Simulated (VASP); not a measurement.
# MgI2 in VASP: a series of runs

The runs below take MgI2 through single point, with PBE.

Everything below comes from runs of VASP 6.6.1. Logs are shortened: lines on timing, memory, paths and dates and some standing lists are left out, and cuts for length are marked.

## Step 1: The cell of the first run

The cell holds a slab with vacuum, 6 atoms: a = 4.129 Å, b = 4.129 Å, c = 43.600 Å, α = 90.00°, β = 90.00°, γ = 120.00°.

## Step 2: Single point, PBE

INCAR reads:

```
PREC     = Accurate       # precision mode
ENCUT    = 520            # plane-wave cutoff, eV
EDIFF    = 1E-6           # SCF threshold, eV
ISMEAR   = 0              # smearing method
SIGMA    = 0.01           # smearing width, eV
LREAL    = False          # projectors in reciprocal space
LASPH    = True           # aspherical terms in the spheres
NELM     = 100            # most SCF steps
ALGO     = Normal         # electronic algorithm
ISIF     = 2              # what is computed and relaxed
LWAVE    = False          # write WAVECAR
LCHARG   = True           # write CHGCAR
LDIPOL   = True         
IDIPOL   = 3            
DIPOL    = 0.5 0.5 0.500
GGA      = PE             # functional
LELF     = True           # ELF
LVHAR    = True         
LVACPOTAV= True         
NBANDS   = 25             # bands
LUSENCCL = False
```

KPOINTS reads:

```
Automatic mesh
0
Gamma
  3 3 1
```

POSCAR reads:

```
MgI2
1.0
    4.1287607801      0.0000000000      0.0000000000
   -2.0643803900      3.5756117217      0.0000000000
    0.0000000000      0.0000000000     43.6000000000
Mg I
2 4
Direct
    0.0000000000      0.0000000000      0.4215036239
    0.3333333333      0.6666666667      0.5785012685
    0.3333333333      0.6666666667      0.4599560001
    0.6666666667      0.3333333333      0.3829690009
    0.0000000000      0.0000000000      0.6170309991
    0.6666666667      0.3333333333      0.5400406290
```

Potentials or basis: VASP PAW PBE potentials, release 64 (Mg, I).

On the command line:

```sh
> cat potpaw_PBE.64/Mg/POTCAR potpaw_PBE.64/I/POTCAR > POTCAR
> mpirun -np 1 vasp_std > vasp.out
```

OUTCAR:

```text
PREC = Accurate
   ENCUT = 520
   EDIFF = 1E-6
   ISMEAR = 0
   LREAL = False
   LASPH = True
   NELM = 100
   ISIF = 2
   GGA = PE

 ion  position               nearest neighbor table
   1  0.000  0.000  0.422-   3 2.91   3 2.91   3 2.91   4 2.92   4 2.92   4 2.92
   2  0.333  0.667  0.579-   6 2.91   6 2.91   6 2.91   5 2.92   5 2.92   5 2.92
   3  0.333  0.667  0.460-   1 2.91   1 2.91   1 2.91
   4  0.667  0.333  0.383-   1 2.92   1 2.92   1 2.92
   5  0.000  0.000  0.617-   2 2.92   2 2.92   2 2.92
   6  0.667  0.333  0.540-   2 2.91   2 2.91   2 2.91

  LATTYP: Found a hexagonal cell.
 ALAT       =     4.1287607801
 C/A-ratio  =    10.5600693095

  Lattice vectors:

 A1 = (   4.1287607801,   0.0000000000,   0.0000000000)
 A2 = (  -2.0643803900,   3.5756117217,   0.0000000000)
 A3 = (   0.0000000000,   0.0000000000,  43.6000000000)

Analysis of symmetry for initial positions (statically):
=====================================================================
 Subroutine PRICEL returns:
 Original cell was already a primitive cell.

 Routine SETGRP: Setting up the symmetry group for a
 hexagonal supercell.

 Subroutine GETGRP returns: Found  6 space group operations
 (whereof  6 operations were pure point group operations)
 out of a pool of 24 trial point group operations.

The static configuration has the point symmetry C_3v.

Analysis of symmetry for dynamics (positions and initial velocities):
=====================================================================
 Subroutine PRICEL returns:
 Original cell was already a primitive cell.

 Routine SETGRP: Setting up the symmetry group for a
 hexagonal supercell.

 Subroutine GETGRP returns: Found  6 space group operations
 (whereof  6 operations were pure point group operations)
 out of a pool of 24 trial point group operations.

The dynamic configuration has the point symmetry C_3v.

 Subroutine INISYM returns: Found  6 space group operations
 (whereof  6 operations are pure point group operations),
 and found     1 'primitive' translations

----------------------------------------------------------------------------------------

                                     Primitive cell

  volume of cell :     643.6601

  direct lattice vectors                    reciprocal lattice vectors
     4.128760780  0.000000000  0.000000000     0.242203425  0.139836212 -0.000000000
    -2.064380390  3.575611722  0.000000000     0.000000000  0.279672425  0.000000000
     0.000000000  0.000000000 43.600000000     0.000000000 -0.000000000  0.022935780

  length of vectors
     4.128760780  4.128760780 43.600000000     0.279672425  0.279672425  0.022935780

  position of ions in fractional coordinates (direct lattice)
     0.000000000  0.000000000  0.421503624
     0.333333333  0.666666667  0.578501268
     0.333333333  0.666666667  0.459956000
     0.666666667  0.333333333  0.382969001
     0.000000000  0.000000000  0.617030999
     0.666666667  0.333333333  0.540040629

  ion indices of the primitive-cell ions
   primitive index   ion index
                 1           1
                 2           2
                 3           3
                 4           4
                 5           5
                 6           6

----------------------------------------------------------------------------------------

 KPOINTS: Automatic mesh

Automatic generation of k-mesh.
 Grid dimensions read from file:
 generate k-points for:    3    3    1

 Generating k-lattice:

  Cartesian coordinates                     Fractional coordinates (reciprocal lattice)
     0.080734475  0.046612071 -0.000000000     0.333333333  0.000000000  0.000000000
     0.000000000  0.093224142  0.000000000     0.000000000  0.333333333  0.000000000
     0.000000000 -0.000000000  0.022935780     0.000000000  0.000000000  1.000000000

  Length of vectors
     0.093224142  0.093224142  0.022935780

  Shift w.r.t. Gamma in fractional coordinates (k-lattice)
     0.000000000  0.000000000  0.000000000

 Subroutine IBZKPT returns following result:
 ===========================================

 Found      3 irreducible k-points:

 Following reciprocal coordinates:
            Coordinates               Weight
  0.000000  0.000000  0.000000      1.000000
  0.333333  0.000000  0.000000      6.000000
  0.333333  0.333333  0.000000      2.000000
   k-points           NKPTS =      3   k-points in BZ     NKDIM =      3   number of bands    NBANDS=     25
   number of dos      NEDOS =    301   number of ions     NIONS =      6
   total plane-waves  NPLWV = 331776
   dimension x,y,z NGX =    32 NGY =   32 NGZ =  324
   dimension x,y,z NGXF=    64 NGYF=   64 NGZF=  648
   ions per type =               2   4
   NGX,Y,Z   is equivalent  to a cutoff of  12.88, 12.88, 12.35 a.u.
   NGXF,Y,Z  is equivalent  to a cutoff of  25.77, 25.77, 24.71 a.u.
 SYSTEM =  unknown system
   PREC   = accura    normal or accurate (medium, high low for compatibility)
   ISTART =      0    job   : 0-new  1-cont  2-samecut
   ICHARG =      2    charge: 1-file 2-atom 10-const
   ISPIN  =      1    spin polarized calculation?
   LNONCOLLINEAR =      F non collinear calculations
   LSORBIT =      F    spin-orbit coupling
   LASPH  =      T    aspherical Exc in radial PAW
   ENCUT  =  520.0 eV  38.22 Ry    6.18 a.u.   7.68  7.68 81.07*2*pi/ulx,y,z
   NELM   =    100;   NELMIN=  2; NELMDL= -5     # of ELM steps
   EDIFF  = 0.1E-05   stopping-criterion for ELM
   LREAL  =      F    real-space projection
   EDIFFG = 0.1E-04   stopping-criterion for IOM
   NSW    =      0    number of steps for IOM
   IBRION =     -1    ionic relax: 0-MD 1-quasi-New 2-CG
   NFREE  =      0    steps in history (QN), initial steepest desc. (CG)
   ISIF   =      2    stress and relaxation
   ISYM   =      2    0-nonsym 1-usesym 2-fastsym
   POTIM  = 0.5000    time-step for ionic-motion
   TEBEG  =    0.0;   TEEND  =   0.0 temperature during run
   PSTRESS=    0.0 pullay stress
   NELECT =      32.0000    total number of electrons
   NUPDOWN=      -1.0000    fix difference up-down
   EMIN   =  10.00;   EMAX   =-10.00  energy-range for DOS
   EFERMI =   0.00;   METHOD = LEGACY
   ISMEAR =     0;   SIGMA  =   0.01  broadening in eV -4-tet -1-fermi 0-gaus
   EFERMI_NEDOS =   21; number of points for ismear=-14 and -15
   IALGO  =     38    algorithm
   IMIX   =      4    mixing-type and parameters
     AMIX     =   0.40;   BMIX     =  1.00
     AMIX_MAG =   1.60;   BMIX_MAG =  1.00
  volume/ion in A,a.u.               =     107.28       723.94
  Fermi-wavevector in a.u.,A,eV,Ry     =   0.601967  1.137553  4.930264  0.362364
  Thomas-Fermi vector in A             =   1.654399
   LORBIT       =      0    0 simple, 1 ext, 2 COOP (PROOUT), +10 PAW based schemes
   GGA     = PE    functional components
   LHFCALC =     F    Hartree Fock is set to
   AEXX    =    0.0000 exact exchange contribution
   IVDW    =     0    specifies the selected vdW correction
   LEPSILON=     F    determine dielectric tensor
   LRPA    =     F    only Hartree local field effects (RPA)
 non-spin polarized calculation
 Gauss-broadening in eV      SIGMA  =   0.01
  energy-cutoff  :      520.00
  volume of cell :      643.66
 maximum number of plane-waves:     17473
 NGX is ok and might be reduce to    32
   NGX = 15   NGY = 15   NGZ =163

 number of electron      32.0000002 magnetization

 dipolmoment           0.000000      0.000000     -0.000694 electrons x Angstroem

 Free energy of the ion-electron system (eV)
  ---------------------------------------------------
  ext. energy  EPLUGINS =         0.00000000
  ---------------------------------------------------
  free energy    TOTEN  =       -15.11869748 eV

  energy without entropy =      -15.11869748  energy(sigma->0) =      -15.11869748

 E-fermi :  -3.4862     XC(G=0):  -2.8644

 val. band max:       -3.5617384204   @ k =   0.0000   0.0000   0.0000
 cond. band min:       0.3665213985   @ k =   0.0000   0.0000   0.0000
 fundamental gap:      3.9282598189
 Fermi energy:        -3.4861932606

 k-point     1 :       0.0000    0.0000    0.0000
  band No.  band energies     occupation
      1     -15.5722      2.00000
      2     -15.4802      2.00000
      3     -15.0375      2.00000
      4     -14.9332      2.00000
      5      -6.9336      2.00000
      6      -6.4802      2.00000
[... 17 lines left out ...]
     24       2.9283      0.00000
     25       3.1090      0.00000

 k-point     2 :       0.3333    0.0000    0.0000
  band No.  band energies     occupation
      1     -15.0887      2.00000
      2     -15.0240      2.00000
      3     -14.7612      2.00000
      4     -14.7015      2.00000
      5      -6.7862      2.00000
      6      -6.6931      2.00000
[... 17 lines left out ...]
     24       3.4095      0.00000
     25       3.7415      0.00000

 k-point     3 :       0.3333    0.3333    0.0000
  band No.  band energies     occupation
      1     -14.7076      2.00000
      2     -14.7018      2.00000
      3     -14.6757      2.00000
      4     -14.6669      2.00000
      5      -6.8032      2.00000
      6      -6.7862      2.00000
[... 17 lines left out ...]
     24       4.4100      0.00000
     25       4.4515      0.00000

------------------------ aborting loop because EDIFF is reached ----------------------------------------

  FORCE on cell =-STRESS in cart. coord.  units (eV):
  Direction    XX          YY          ZZ          XY          YZ          ZX
  --------------------------------------------------------------------------------------
  -------------------------------------------------------------------------------------
  Total        3.0049377      3.0049377      0.9380045      0.0000000      0.0000000      0.0000000
  in kB        7.4797916      7.4797916      2.3348497      0.0000000      0.0000000      0.0000000
  external PRESSURE =       5.7648110 kB  Pullay stress =       0.0000000 kB

 VOLUME and BASIS-vectors are now :
 -----------------------------------------------------------------------------
  energy-cutoff  :      520.00
  volume of cell :      643.66
      direct lattice vectors                 reciprocal lattice vectors
     4.128760780  0.000000000  0.000000000     0.242203425  0.139836212 -0.000000000
    -2.064380390  3.575611722  0.000000000     0.000000000  0.279672425  0.000000000
     0.000000000  0.000000000 43.600000000     0.000000000 -0.000000000  0.022935780

 POSITION                                       TOTAL-FORCE (eV/Angst)
 -----------------------------------------------------------------------------------
      0.00000      0.00000     18.37756         0.000000      0.000000     -0.026703
     -0.00000      2.38374     25.22266        -0.000000      0.000000      0.026025
     -0.00000      2.38374     20.05408        -0.000000     -0.000000     -0.036883
      2.06438      1.19187     16.69745        -0.000000      0.000000     -0.062095
      0.00000      0.00000     26.90255         0.000000      0.000000      0.060894
      2.06438      1.19187     23.54577        -0.000000      0.000000      0.038762
 -----------------------------------------------------------------------------------
    total drift:                               -0.000000      0.000000      0.000334

  FREE ENERGIE OF THE ION-ELECTRON SYSTEM (eV)
  ---------------------------------------------------
  free  energy   TOTEN  =       -15.1186974828 eV

  energy  without entropy=      -15.1186974828  energy(sigma->0) =      -15.11869748

 vacuum level on the upper side and lower side of the slab         2.731         2.739
```

Run time: 32 s. Hardware: 1 × NVIDIA H100 80GB with 1 thread of AMD EPYC 7R13 (Zen 3), shared host; peak memory 1.6 GiB.

Results:

* Free energy: -15.1187 eV
* Largest force: 0.062 eV/Å
* Band gap on the k mesh: 3.93 eV

Forces on the atoms (eV/Å):
```
Mg   0.000  0.000 -0.027
Mg   0.000  0.000  0.026
I    0.000  0.000 -0.037
I    0.000  0.000 -0.062
I    0.000  0.000  0.061
I    0.000  0.000  0.039
```

Levels at points of the mesh, in eV from the valence-band top:
| k point | band 13 | band 14 | band 15 | band 16 | band 17 | band 18 | band 19 | band 20 |
| --- | --- | --- | --- | --- | --- | --- | --- | --- |
| (0.00, 0.00, 0.00) | -0.05 | -0.05 | 0.00 | 0.00 | 3.93 | 4.42 | 4.87 | 4.94 |

Caveat: the k points lie up to 0.59 Å⁻¹ apart; spin-orbit coupling is left out, which moves the levels of the heavy elements.

## Step 3: Single point, PBE

INCAR reads:

```
PREC = Accurate
ENCUT = 520
EDIFF = 1E-6
ISMEAR = 0
SIGMA = 0.01
LREAL = False
LASPH = True
NELM = 60
ALGO = Normal
ISIF = 2
LWAVE = False
LCHARG = False
LDIPOL = True
IDIPOL = 3
DIPOL = 0.5 0.5 0.500
GGA = PE
NBANDS = 25
LUSENCCL = False
```

KPOINTS is that of step 2.

POSCAR reads:

```
MgI2
1.0
    4.1287612914      0.0000000000      0.0000000000
   -2.0643806457      3.5756121646      0.0000000000
    0.0000000000      0.0000000000     43.6000000000
Mg I
2 4
Direct
    0.0000000000      0.0000000000      0.4214988166
    0.6666666667      0.3333333333      0.5784963122
    0.3333333333      0.6666666667      0.4599594424
    0.6666666667      0.3333333333      0.3829691130
    0.3333333333      0.6666666667      0.6170308870
    0.0000000000      0.0000000000      0.5400439297
```

Potentials or basis: VASP PAW PBE potentials, release 64 (Mg, I).

On the command line:

```sh
> cat potpaw_PBE.64/Mg/POTCAR potpaw_PBE.64/I/POTCAR > POTCAR
> mpirun -np 1 vasp_std > vasp.out
```

Run time: 30 s. Hardware: 1 × NVIDIA H100 80GB with 1 thread of AMD EPYC 7R13 (Zen 3), shared host; peak memory 1.5 GiB.

Results (log left out):

```yaml
Free_energy: -15.1187 eV
Largest_force: 0.062 eV/Å
Band_gap_on_the_k_mesh: 3.93 eV
```

Forces on the atoms (eV/Å):
```
Mg   0.000  0.000 -0.026
Mg   0.000  0.000  0.027
I    0.000  0.000 -0.039
I    0.000  0.000 -0.061
I    0.000  0.000  0.062
I    0.000  0.000  0.037
```

Levels at points of the mesh, in eV from the valence-band top:
```csv
k point,band 13,band 14,band 15,band 16,band 17,band 18,band 19,band 20
"(0.00, 0.00, 0.00)",-0.05,-0.05,0.00,0.00,3.93,4.42,4.87,4.94
```

Caveat: the k points lie up to 0.59 Å⁻¹ apart; spin-orbit coupling is left out, which moves the levels of the heavy elements.
